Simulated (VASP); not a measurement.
# ScTlTe2 (R-3m) in VASP: single point with r2SCAN

Aim: the single point of ScTlTe2 with r2SCAN.

Program: VASP 6.6.1. These are calculated values, not measurements. Logs are shortened: lines on timing, memory, paths and dates and some standing lists are left out, and cuts for length are marked.

### 1 The cell of the first run

Symmetry: R-3m, No. 166, trigonal system. The conventional cell has a = 4.125 Å, b = 4.125 Å, c = 24.931 Å, α = 90.00°, β = 90.00°, γ = 120.00°. Within 4.5 Å of Tl (site symmetry -3m) lie 6 Te at 3.43 Å and 6 Tl at 4.13 Å. Within 3.8 Å of Sc (site symmetry -3m) lie 6 Te at 2.92 Å. Te (site symmetry 3m) has 3 Sc at 2.92 Å and 3 Tl at 3.43 Å within 3.8 Å.

### 2 Single point, r2SCAN (epitaxial xy strain -3.2%)

Input file POSCAR:

```
ScTlTe2
1.0
    2.0626296193      1.1908597659      8.3102088790
   -2.0626296193      1.1908597659      8.3102088790
    0.0000000000     -2.3817195319      8.3102088790
Tl Sc Te
1 1 2
Direct
    1.0000000000      0.0000000000      0.0000000000
    0.5000000000      0.5000000000      0.5000000000
    0.2345941240      0.2345941240      0.2345941240
    0.7654058760      0.7654058760      0.7654058760
```

Input file INCAR.step1:

```
PREC = Accurate
ENCUT = 520
ISMEAR = -1
SIGMA = 0.02
LREAL = F
LASPH = T
NELM = 100
NBANDS = 26
GGA = PE
ALGO = Normal
EDIFF = 1E-4
LWAVE = T
LCHARG = F
```

Input file INCAR.step2:

```
PREC = Accurate
ENCUT = 520
EDIFF = 1E-6
ISMEAR = -1
SIGMA = 0.02
LREAL = F
LASPH = T
NELM = 100
ALGO = Normal
ISIF = 2
LWAVE = F
LCHARG = F
METAGGA = R2SCAN
LMIXTAU = T
NBANDS = 26
ISTART = 1
```

Input file KPOINTS:

```
regular mesh
0
Gamma
  8 8 8
```

Potentials or basis: VASP PAW PBE potentials, release 64 (Tl_d, Sc_sv, Te).

On the command line:

```sh
cat potpaw_PBE.64/Tl_d/POTCAR potpaw_PBE.64/Sc_sv/POTCAR potpaw_PBE.64/Te/POTCAR > POTCAR
cp INCAR.step1 INCAR
mpirun -np 1 vasp_std > vasp.out
cp INCAR.step2 INCAR
mpirun -np 1 vasp_std > vasp.out
```

OUTCAR:

```text
PREC = Accurate
   ENCUT = 520
   EDIFF = 1E-6
   ISMEAR = -1
   LREAL = F
   LASPH = T
   NELM = 100
   ISIF = 2
   METAGGA = R2SCAN
   ISTART = 1

 ion  position               nearest neighbor table
   1  0.000  0.000  0.000-   4 3.43   4 3.43   3 3.43   3 3.43   4 3.43   3 3.43
   2  0.500  0.500  0.500-   3 2.92   4 2.92   3 2.92   3 2.92   4 2.92   4 2.92
   3  0.235  0.235  0.235-   2 2.92   2 2.92   2 2.92   1 3.43   1 3.43   1 3.43
   4  0.765  0.765  0.765-   2 2.92   2 2.92   2 2.92   1 3.43   1 3.43   1 3.43

  LATTYP: Found a trigonal (rhomboedric) cell.
 ALAT       =     8.6447764309
 COS(alpha) =     0.8861416297

  Lattice vectors:

 A1 = (   2.0626296193,   1.1908597659,   8.3102088790)
 A2 = (  -2.0626296193,   1.1908597659,   8.3102088790)
 A3 = (   0.0000000000,  -2.3817195319,   8.3102088790)

Analysis of symmetry for initial positions (statically):
=====================================================================
 Subroutine PRICEL returns:
 Original cell was already a primitive cell.

 Routine SETGRP: Setting up the symmetry group for a
 trigonal (rhombohedral) supercell.

 Subroutine GETGRP returns: Found 12 space group operations
 (whereof 12 operations were pure point group operations)
 out of a pool of 12 trial point group operations.

The static configuration has the point symmetry D_3d.

Analysis of symmetry for dynamics (positions and initial velocities):
=====================================================================
 Subroutine PRICEL returns:
 Original cell was already a primitive cell.

 Routine SETGRP: Setting up the symmetry group for a
 trigonal (rhombohedral) supercell.

 Subroutine GETGRP returns: Found 12 space group operations
 (whereof 12 operations were pure point group operations)
 out of a pool of 12 trial point group operations.

The dynamic configuration has the point symmetry D_3d.

 Subroutine INISYM returns: Found 12 space group operations
 (whereof 12 operations are pure point group operations),
 and found     1 'primitive' translations

----------------------------------------------------------------------------------------

                                     Primitive cell

  volume of cell :     122.4743

  direct lattice vectors                    reciprocal lattice vectors
     2.062629619  1.190859766  8.310208879     0.242409008  0.139954906  0.040111306
    -2.062629619  1.190859766  8.310208879    -0.242409008  0.139954906  0.040111306
     0.000000000 -2.381719532  8.310208879     0.000000000 -0.279909812  0.040111306

  length of vectors
     8.644776431  8.644776431  8.644776431     0.282769199  0.282769199  0.282769199

  position of ions in fractional coordinates (direct lattice)
     0.000000000  0.000000000  0.000000000
     0.500000000  0.500000000  0.500000000
     0.234594124  0.234594124  0.234594124
     0.765405876  0.765405876  0.765405876

  ion indices of the primitive-cell ions
   primitive index   ion index
                 1           1
                 2           2
                 3           3
                 4           4

----------------------------------------------------------------------------------------

 KPOINTS: regular mesh

Automatic generation of k-mesh.
 Grid dimensions read from file:
 generate k-points for:    8    8    8

 Generating k-lattice:

  Cartesian coordinates                     Fractional coordinates (reciprocal lattice)
     0.030301126  0.017494363  0.005013913     0.125000000 -0.000000000  0.000000000
    -0.030301126  0.017494363  0.005013913    -0.000000000  0.125000000  0.000000000
     0.000000000 -0.034988727  0.005013913     0.000000000  0.000000000  0.125000000

  Length of vectors
     0.035346150  0.035346150  0.035346150

  Shift w.r.t. Gamma in fractional coordinates (k-lattice)
     0.000000000  0.000000000  0.000000000

 Subroutine IBZKPT returns following result:
 ===========================================

 Found     65 irreducible k-points:

 Following reciprocal coordinates:
            Coordinates               Weight
  0.000000  0.000000  0.000000      1.000000
  0.125000 -0.000000  0.000000      6.000000
  0.250000 -0.000000  0.000000      6.000000
  0.375000  0.000000  0.000000      6.000000
  0.500000 -0.000000  0.000000      3.000000
  0.125000  0.125000  0.000000      6.000000
[... 16 lines left out ...]
  0.250000  0.125000  0.125000      6.000000
  0.375000  0.125000  0.125000      6.000000
 [... further k-points ...]
   k-points           NKPTS =     65   k-points in BZ     NKDIM =     65   number of bands    NBANDS=     26
   number of dos      NEDOS =    301   number of ions     NIONS =      4
   total plane-waves  NPLWV = 262144
   dimension x,y,z NGX =    64 NGY =   64 NGZ =   64
   dimension x,y,z NGXF=   128 NGYF=  128 NGZF=  128
   ions per type =               1   1   2
   NGX,Y,Z   is equivalent  to a cutoff of  12.31, 12.31, 12.31 a.u.
   NGXF,Y,Z  is equivalent  to a cutoff of  24.62, 24.62, 24.62 a.u.
 SYSTEM =  unknown system
   PREC   = accura    normal or accurate (medium, high low for compatibility)
   ISTART =      1    job   : 0-new  1-cont  2-samecut
   ICHARG =      0    charge: 1-file 2-atom 10-const
   ISPIN  =      1    spin polarized calculation?
   LNONCOLLINEAR =      F non collinear calculations
   LSORBIT =      F    spin-orbit coupling
   LASPH  =      T    aspherical Exc in radial PAW
   ENCUT  =  520.0 eV  38.22 Ry    6.18 a.u.  16.07 16.07 16.07*2*pi/ulx,y,z
   NELM   =    100;   NELMIN=  2; NELMDL=  0     # of ELM steps
   EDIFF  = 0.1E-05   stopping-criterion for ELM
   LREAL  =      F    real-space projection
   EDIFFG = 0.1E-04   stopping-criterion for IOM
   NSW    =      0    number of steps for IOM
   IBRION =     -1    ionic relax: 0-MD 1-quasi-New 2-CG
   NFREE  =      0    steps in history (QN), initial steepest desc. (CG)
   ISIF   =      2    stress and relaxation
   ISYM   =      2    0-nonsym 1-usesym 2-fastsym
   POTIM  = 0.5000    time-step for ionic-motion
   TEBEG  =    0.0;   TEEND  =   0.0 temperature during run
   PSTRESS=    0.0 pullay stress
   NELECT =      36.0000    total number of electrons
   NUPDOWN=      -1.0000    fix difference up-down
   EMIN   =  10.00;   EMAX   =-10.00  energy-range for DOS
   EFERMI =   0.00;   METHOD = LEGACY
   ISMEAR =    -1;   SIGMA  =   0.02  broadening in eV -4-tet -1-fermi 0-gaus
   EFERMI_NEDOS =   21; number of points for ismear=-14 and -15
   IALGO  =     38    algorithm
   IMIX   =      4    mixing-type and parameters
     AMIX     =   0.40;   BMIX     =  1.00
     AMIX_MAG =   1.60;   BMIX_MAG =  1.00
  volume/ion in A,a.u.               =      30.62       206.62
  Fermi-wavevector in a.u.,A,eV,Ry     =   1.088497  2.056961 16.120538  1.184826
  Thomas-Fermi vector in A             =   2.224680
   LORBIT       =      0    0 simple, 1 ext, 2 COOP (PROOUT), +10 PAW based schemes
   METAGGA = R2SCAN    functional components
   LHFCALC =     F    Hartree Fock is set to
   AEXX    =    0.0000 exact exchange contribution
   IVDW    =     0    specifies the selected vdW correction
   LEPSILON=     F    determine dielectric tensor
   LRPA    =     F    only Hartree local field effects (RPA)
 non-spin polarized calculation
  energy-cutoff  :      520.00
  volume of cell :      122.47
 maximum number of plane-waves:      3342
   NGX = 33   NGY = 33   NGZ = 33

 number of electron      35.9999996 magnetization

 Free energy of the ion-electron system (eV)
  ---------------------------------------------------
  ext. energy  EPLUGINS =         0.00000000
  ---------------------------------------------------
  free energy    TOTEN  =      -119.69485139 eV

  energy without entropy =     -119.69484988  energy(sigma->0) =     -119.69485063

 E-fermi :   5.9273     XC(G=0):  -9.8219

 val. band max:        5.7905957799   @ k =   0.5000   0.5000   0.5000
 cond. band min:       6.0989008369   @ k =   0.5000  -0.0000   0.0000
 fundamental gap:      0.3083050570
 Fermi energy:         5.9272810442

 k-point     1 :       0.0000    0.0000    0.0000
  band No.  band energies     occupation
      1     -46.9660      2.00000
      2     -24.6047      2.00000
      3     -24.6047      2.00000
      4     -24.6006      2.00000
      5      -6.9116      2.00000
      6      -6.6011      2.00000
[... 18 lines left out ...]
     25      10.3156      0.00000
     26      10.3156      0.00000

 k-point     2 :       0.1250   -0.0000    0.0000
  band No.  band energies     occupation
      1     -46.9657      2.00000
      2     -24.6099      2.00000
      3     -24.6059      2.00000
      4     -24.5994      2.00000
      5      -6.8027      2.00000
      6      -6.6179      2.00000
[... 18 lines left out ...]
     25      10.4724      0.00000
     26      10.5748      0.00000

 k-point     3 :       0.2500   -0.0000    0.0000
  band No.  band energies     occupation
      1     -46.9649      2.00000
      2     -24.6222      2.00000
      3     -24.6086      2.00000
      4     -24.5964      2.00000
      5      -6.7057      2.00000
      6      -6.6042      2.00000
[... 18 lines left out ...]
     25       9.5255      0.00000
     26      10.6349      0.00000

 k-point     4 :       0.3750    0.0000    0.0000
  band No.  band energies     occupation
      1     -46.9642      2.00000
      2     -24.6346      2.00000
      3     -24.6113      2.00000
      4     -24.5933      2.00000
      5      -6.7527      2.00000
      6      -6.6056      2.00000
[... 18 lines left out ...]
     25       9.3197      0.00000
     26      10.3248      0.00000
[... 496 lines left out ...]
      1     -46.9660      2.00000
      2     -24.6047      2.00000
      3     -24.6047      2.00000
      4     -24.6007      2.00000
      5      -6.8919      2.00000
      6      -6.6011      2.00000
[... 18 lines left out ...]
     25      10.3977      0.00000
     26      10.3977      0.00000

 k-point    23 :       0.2500    0.1250    0.1250
  band No.  band energies     occupation
      1     -46.9657      2.00000
      2     -24.6099      2.00000
      3     -24.6059      2.00000
      4     -24.5994      2.00000
      5      -6.7868      2.00000
      6      -6.6154      2.00000
[... 18 lines left out ...]
     25      10.1895      0.00000
     26      10.3867      0.00000

 k-point    24 :       0.3750    0.1250    0.1250
  band No.  band energies     occupation
      1     -46.9649      2.00000
      2     -24.6222      2.00000
      3     -24.6086      2.00000
      4     -24.5964      2.00000
      5      -6.7290      2.00000
      6      -6.6009      2.00000
[... 18 lines left out ...]
     25       9.2888      0.00000
     26      10.4024      0.00000

 [... further k-points ...]

------------------------ aborting loop because EDIFF is reached ----------------------------------------

  FORCE on cell =-STRESS in cart. coord.  units (eV):
  Direction    XX          YY          ZZ          XY          YZ          ZX
  --------------------------------------------------------------------------------------
  -------------------------------------------------------------------------------------
  Total        1.8796004      1.8796004      0.0745701      0.0000000     -0.0000000     -0.0000000
  in kB       24.5884438     24.5884438      0.9755069      0.0000000     -0.0000000     -0.0000000
  external PRESSURE =      16.7174648 kB  Pullay stress =       0.0000000 kB

 VOLUME and BASIS-vectors are now :
 -----------------------------------------------------------------------------
  energy-cutoff  :      520.00
  volume of cell :      122.47
      direct lattice vectors                 reciprocal lattice vectors
     2.062629619  1.190859766  8.310208879     0.242409008  0.139954906  0.040111306
    -2.062629619  1.190859766  8.310208879    -0.242409008  0.139954906  0.040111306
     0.000000000 -2.381719532  8.310208879     0.000000000 -0.279909812  0.040111306

 POSITION                                       TOTAL-FORCE (eV/Angst)
 -----------------------------------------------------------------------------------
      0.00000      0.00000      0.00000         0.000000      0.000000     -0.000000
      0.00000     -0.00000     12.46531        -0.000000      0.000000     -0.000000
      0.00000     -0.00000      5.84858         0.000000     -0.000000      0.028173
      0.00000     -0.00000     19.08205         0.000000      0.000000     -0.028173
 -----------------------------------------------------------------------------------
    total drift:                               -0.000000     -0.000000     -0.000000

  FREE ENERGIE OF THE ION-ELECTRON SYSTEM (eV)
  ---------------------------------------------------
  free  energy   TOTEN  =      -119.6948513896 eV

  energy  without entropy=     -119.6948498751  energy(sigma->0) =     -119.69485063
```

Wall time 29 min (1 thread of Intel Xeon Platinum 8488C (Sapphire Rapids), shared host); peak memory 0.77 GiB.

What came out:

* Free energy: -119.6949 eV
* Pressure: 1.7 GPa
* Largest force: 0.028 eV/Å
* Band gap on the k mesh: 0.31 eV (least direct gap 0.94 eV)

Forces in eV/Å, atoms in the order of the input:
```
Tl   0.000  0.000  0.000
Sc   0.000  0.000  0.000
Te   0.000  0.000  0.028
Te   0.000  0.000 -0.028
```

Levels at points of the mesh, in eV from the valence-band top:
| k point | band 14 | band 15 | band 16 | band 17 | band 18 | band 19 | band 20 | band 21 | band 22 | band 23 |
| --- | --- | --- | --- | --- | --- | --- | --- | --- | --- | --- |
| (0.00, 0.00, 0.00) | -2.46 | -2.27 | -2.27 | -0.66 | -0.66 | 0.95 | 0.95 | 1.41 | 2.87 | 2.87 |
| (0.50, 0.00, 0.00) | -3.84 | -3.68 | -2.52 | -1.92 | -1.68 | 0.31 | 0.91 | 1.67 | 1.89 | 2.11 |
| (0.50, 0.50, 0.00) | -3.86 | -3.21 | -2.63 | -2.35 | -2.15 | 0.45 | 0.63 | 1.71 | 1.89 | 2.90 |
| (0.50, 0.50, 0.50) | -2.30 | -2.30 | -0.58 | -0.58 | 0.00 | 0.94 | 0.94 | 1.13 | 2.63 | 2.63 |

Caveat: the cell differs from its parent crystal (epitaxial xy strain -3.2%); the PAW data sets were made with another functional, which shifts forces and pressure a little; spin-orbit coupling is left out, which moves the levels of the heavy elements. A k mesh can miss the band edges.
